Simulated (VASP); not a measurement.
Given:

```
CELL_PARAMETERS angstrom
      1.49840    -2.59531     0.00000
      1.49840     2.59531     0.00000
      0.00000     0.00000     3.26183
ATOMIC_POSITIONS crystal
  Al 0.00000 0.00000 0.00000
  B  0.33333 0.66667 0.50000
  B  0.66667 0.33333 0.50000
```

Calculation: AM05 GGA, VASP's PBE PAW potentials (set 64) (plane waves; VASP). Settings: 520 eV cut-off, Gaussian smearing of 0.050 eV, potentials Al B.

Problem. Give the energies of bands 2 to 7 at the high-symmetry points, in eV from the Fermi level.

Solution. 
```tsv
band	Γ	M	K	A	L	H
2	-5.30	-11.25	-10.04	-11.49	-9.62	-8.41
3	-1.66	-4.75	-9.51	-0.99	-7.07	-8.29
4	-1.65	-1.51	0.20	-0.99	-5.21	-5.37
5	-0.76	0.97	0.20	4.41	-4.05	-5.37
6	3.29	1.21	4.12	4.41	3.66	-1.67
7	3.29	3.24	4.12	6.37	4.71	8.87
```

It has no gap at this level: it comes out as a metal or semimetal.

The compound is AlB2 in the AlB2 type structure. It was relaxed first. The electron count is odd and the run is not spin-polarised, which forces a metal.
